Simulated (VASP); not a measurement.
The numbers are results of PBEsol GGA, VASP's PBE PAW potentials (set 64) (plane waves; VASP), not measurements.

The input files of a VASP run:

**INCAR**
```
SYSTEM = LiCl
PREC = Accurate
ENCUT = 620
EDIFF = 1E-6
NELM = 100
ALGO = Normal
LREAL = .FALSE.
LASPH = .TRUE.
ISMEAR = 0
SIGMA = 0.05
GGA = PS
LWAVE = .FALSE.
LCHARG = .FALSE.
IBRION = 2
ISIF = 3
NSW = 40
EDIFFG = -0.02
PSTRESS = 100
```

**POSCAR**
```
LiCl
1
    0.0000000000     2.4408167817     2.4408167817
    2.4408167817     0.0000000000     2.4408167817
    2.4408167817     2.4408167817     0.0000000000
Li Cl
1 1
Direct
  0.0000000000   0.0000000000   0.0000000000
  0.5000000000   0.5000000000   0.5000000000
```

File KPOINTS:
```
kpoints
0
gamma
 9 9 9
0 0 0
```

POTCAR, in this order: Li_sv Cl (PBE.64 set). Program: vasp_std.

Output of the run:

**OUTCAR**
```
 ion  position               nearest neighbor table
   1  0.000  0.000  0.000-   2 2.44   2 2.44   2 2.44   2 2.44   2 2.44   2 2.44
   2  0.500  0.500  0.500-   1 2.44   1 2.44   1 2.44   1 2.44   1 2.44   1 2.44
  LATTYP: Found a face centered cubic cell.
 ALAT       =     4.8816335634
 Subroutine PRICEL returns:
 Original cell was already a primitive cell.
 Subroutine GETGRP returns: Found 48 space group operations
The static configuration has the point symmetry O_h .
The dynamic configuration has the point symmetry O_h .
 Subroutine INISYM returns: Found 48 space group operations
 Subroutine IBZKPT returns following result:
 Found     35 irreducible k-points:

 Following reciprocal coordinates:
            Coordinates               Weight
  0.000000  0.000000  0.000000      1.000000
  0.111111  0.000000  0.000000      8.000000
  0.222222  0.000000  0.000000      8.000000
  0.333333  0.000000  0.000000      8.000000
  0.444444  0.000000  0.000000      8.000000
  0.111111  0.111111  0.000000      6.000000
  0.222222  0.111111  0.000000     24.000000
  0.333333  0.111111  0.000000     24.000000
  0.444444  0.111111  0.000000     24.000000
 -0.444444  0.111111  0.000000     24.000000
 -0.333333  0.111111  0.000000     24.000000
 -0.222222  0.111111  0.000000     24.000000
 -0.111111  0.111111  0.000000     12.000000
  0.222222  0.222222  0.000000      6.000000
  0.333333  0.222222  0.000000     24.000000
  0.444444  0.222222  0.000000     24.000000
 -0.444444  0.222222  0.000000     24.000000
 -0.333333  0.222222  0.000000     24.000000
 -0.222222  0.222222  0.000000     12.000000
  0.333333  0.333333  0.000000      6.000000
  0.444444  0.333333  0.000000     24.000000
 -0.444444  0.333333  0.000000     24.000000
 -0.333333  0.333333  0.000000     12.000000
  0.444444  0.444444  0.000000      6.000000
 -0.444444  0.444444  0.000000     12.000000
  0.333333  0.222222  0.111111     24.000000
  0.444444  0.222222  0.111111     48.000000
 -0.444444  0.222222  0.111111     48.000000
  0.444444  0.333333  0.111111     24.000000
 -0.444444  0.333333  0.111111     48.000000
 -0.333333  0.333333  0.111111     48.000000
 -0.222222  0.333333  0.111111     24.000000
 -0.444444  0.444444  0.111111     24.000000
 -0.333333  0.444444  0.111111     24.000000
 -0.333333  0.444444  0.222222     24.000000
   k-points           NKPTS =     35   k-points in BZ     NKDIM =     35   number of bands    NBANDS=      9
   number of dos      NEDOS =    301   number of ions     NIONS =      2
   total plane-waves  NPLWV =  21952
   dimension x,y,z NGX =    28 NGY =   28 NGZ =   28
   dimension x,y,z NGXF=    56 NGYF=   56 NGZF=   56
   ions per type =               1   1
   PREC   = accura    normal or accurate (medium, high low for compatibility)
   ISTART =      0    job   : 0-new  1-cont  2-samecut
   ICHARG =      2    charge: 1-file 2-atom 10-const
   ISPIN  =      1    spin polarized calculation?
   LNONCOLLINEAR =      F non collinear calculations
   LSORBIT =      F    spin-orbit coupling
   INIWAV =      1    electr: 0-lowe 1-rand  2-diag
   ENCUT  =  620.0 eV  45.57 Ry    6.75 a.u.   7.01  7.01  7.01*2*pi/ulx,y,z
   NELM   =    100;   NELMIN=  2; NELMDL= -5     # of ELM steps
   EDIFF  = 0.1E-05   stopping-criterion for ELM
   LREAL  =      F    real-space projection
   NLSPLINE    = F    spline interpolate recip. space projectors
   LMAXMIX     =    2 max onsite mixed and CHGCAR
   VOSKOWN=      0    Vosko Wilk Nusair interpolation
   EDIFFG = -.2E-01   stopping-criterion for IOM
   NSW    =     40    number of steps for IOM
   NBLOCK =      1;   KBLOCK =     40    inner block; outer block
   IBRION =      2    ionic relax: 0-MD 1-quasi-New 2-CG
...
```

OSZICAR:
```
       N       E                     dE             d eps       ncg     rms          rms(c)
DAV:   1     0.463723900598E+02    0.46372E+02   -0.49394E+03   630   0.118E+03
DAV:   2    -0.587169518372E+01   -0.52244E+02   -0.50493E+02   902   0.176E+02
DAV:   3    -0.760993742395E+01   -0.17382E+01   -0.17372E+01   806   0.380E+01
DAV:   4    -0.763999288889E+01   -0.30055E-01   -0.30028E-01   988   0.483E+00
DAV:   5    -0.764013906813E+01   -0.14618E-03   -0.14614E-03   808   0.340E-01    0.258E+00
DAV:   6    -0.759229243601E+01    0.47847E-01   -0.98533E-02   721   0.187E+00    0.175E+00
DAV:   7    -0.759004349160E+01    0.22489E-02   -0.39070E-02   948   0.132E+00    0.779E-01
DAV:   8    -0.759142777260E+01   -0.13843E-02   -0.49107E-03   829   0.579E-01    0.100E-01
DAV:   9    -0.759141829616E+01    0.94764E-05   -0.12613E-04   835   0.102E-01    0.307E-02
DAV:  10    -0.759143570855E+01   -0.17412E-04   -0.28020E-05   719   0.516E-02    0.147E-02
DAV:  11    -0.759143669025E+01   -0.98170E-06   -0.39242E-06   742   0.178E-02
   1 F= -.57762347E+01 E0= -.57762347E+01  d E =-.577623E+01
       N       E                     dE             d eps       ncg     rms          rms(c)
DAV:   1    -0.771973703646E+01   -0.12830E+00   -0.44738E+00   642   0.169E+01    0.328E+00
DAV:   2    -0.753674618643E+01    0.18299E+00   -0.45483E-01   766   0.502E+00    0.112E+00
DAV:   3    -0.751001542862E+01    0.26731E-01   -0.10512E-01   644   0.217E+00    0.722E-01
DAV:   4    -0.750916779561E+01    0.84763E-03   -0.24494E-03   984   0.447E-01    0.166E-01
DAV:   5    -0.750912463412E+01    0.43161E-04   -0.27579E-04   876   0.148E-01    0.347E-02
DAV:   6    -0.750912270848E+01    0.19256E-05   -0.15979E-05   796   0.400E-02    0.137E-02
DAV:   7    -0.750912256832E+01    0.14016E-06   -0.15011E-06   513   0.126E-02
   2 F= -.58135934E+01 E0= -.58135934E+01  d E =-.373587E-01
       N       E                     dE             d eps       ncg     rms          rms(c)
DAV:   1    -0.749687970962E+01    0.12243E-01   -0.10882E-01   635   0.259E+00    0.489E-01
DAV:   2    -0.749244264843E+01    0.44371E-02   -0.11422E-02   784   0.794E-01    0.177E-01
DAV:   3    -0.749177553390E+01    0.66711E-03   -0.25954E-03   644   0.343E-01    0.109E-01
DAV:   4    -0.749176010733E+01    0.15427E-04   -0.60639E-05  1008   0.695E-02    0.246E-02
DAV:   5    -0.749176054972E+01   -0.44239E-06   -0.67469E-06   859   0.227E-02
   3 F= -.58144207E+01 E0= -.58144207E+01  d E =-.381860E-01
```

File OUTCAR:
```
------------------------ aborting loop because EDIFF is reached ----------------------------------------
  FORCE on cell =-STRESS in cart. coord.  units (eV):
  Direction    XX          YY          ZZ          XY          YZ          ZX
  --------------------------------------------------------------------------------------
  Total        1.6674667      1.6674667      1.6674667      0.0000000      0.0000000      0.0000000
  in kB       99.4113804     99.4113804     99.4113804      0.0000000      0.0000000      0.0000000
  external PRESSURE =      -0.5886196 kB  Pullay stress =     100.0000000 kB
  volume of cell :       26.87
      direct lattice vectors                 reciprocal lattice vectors
    -0.000000000  2.377390663  2.377390663    -0.210314614  0.210314614  0.210314614
     2.377390663  0.000000000  2.377390663     0.210314614 -0.210314614  0.210314614
     2.377390663  2.377390663 -0.000000000     0.210314614  0.210314614 -0.210314614
  FREE ENERGIE OF THE ION-ELECTRON SYSTEM (eV)
  ---------------------------------------------------
  free  energy   TOTEN  =        -7.4917605497 eV

  energy  without entropy=       -7.4917605497  energy(sigma->0) =       -7.49176055
  enthalpy is  TOTEN    =        -5.8144206750 eV   P V=        1.6773398747

 reached required accuracy - stopping structural energy minimisation
```
(Selected blocks of OUTCAR.)

**CONTCAR**
```
LiCl
   1.00000000000000
    -0.0000000000000000    2.3773906629842720    2.3773906629842720
     2.3773906629842720    0.0000000000000000    2.3773906629842720
     2.3773906629842720    2.3773906629842720   -0.0000000000000000
  Li              Cl
     1     1
Direct
     0.0000000000000000    0.0000000000000000    0.0000000000000000
     0.5000000000000000    0.5000000000000000    0.5000000000000000
```

OUTCAR:
```
 val. band max:        2.5105952626   @ k =   0.0000   0.0000   0.0000

 cond. band min:       9.3236554878   @ k =   0.4444   0.0000   0.0000


 Fermi energy:         2.8712392297

 k-point     1 :       0.0000    0.0000    0.0000
  band No.  band energies     occupation
      1     -40.0662      2.00000
      2     -11.8585      2.00000
      3       2.5106      2.00000
      4       2.5106      2.00000
      5       2.5106      2.00000
      6      10.1832      0.00000
      7      14.4282      0.00000
      8      14.4282      0.00000
      9      14.4282      0.00000

 k-point     2 :       0.1111    0.0000    0.0000
  band No.  band energies     occupation
      1     -40.0652      2.00000
      2     -11.7641      2.00000
      3       1.9233      2.00000
      4       2.4598      2.00000
      5       2.4598      2.00000
      6      10.5454      0.00000
      7      13.8330      0.00000
      8      14.5068      0.00000
      9      14.5068      0.00000

 k-point     3 :       0.2222    0.0000    0.0000
  band No.  band energies     occupation
      1     -40.0624      2.00000
      2     -11.5083      2.00000
      3       0.6588      2.00000
      4       2.3393      2.00000
      5       2.3393      2.00000
      6      10.4856      0.00000
      7      13.5887      0.00000
      8      13.5887      0.00000
      9      14.1583      0.00000

 k-point     4 :       0.3333    0.0000    0.0000
  band No.  band energies     occupation
      1     -40.0591      2.00000
      2     -11.1827      2.00000
      3      -0.5776      2.00000
      4       2.2148      2.00000
      5       2.2148      2.00000
      6       9.7824      0.00000
      7      12.5243      0.00000
      8      12.5243      0.00000
      9      15.8674      0.00000

 k-point     5 :       0.4444    0.0000    0.0000
  band No.  band energies     occupation
      1     -40.0571      2.00000
      2     -10.9444      2.00000
      3      -1.3278      2.00000
...
```

Energy and stress use the plane-wave basis of the starting cell.

The compound is LiCl in the rock salt structure. This run relaxes it under an external pressure of 10 GPa. Symmetry was kept, so distortions that lower it aren't found.
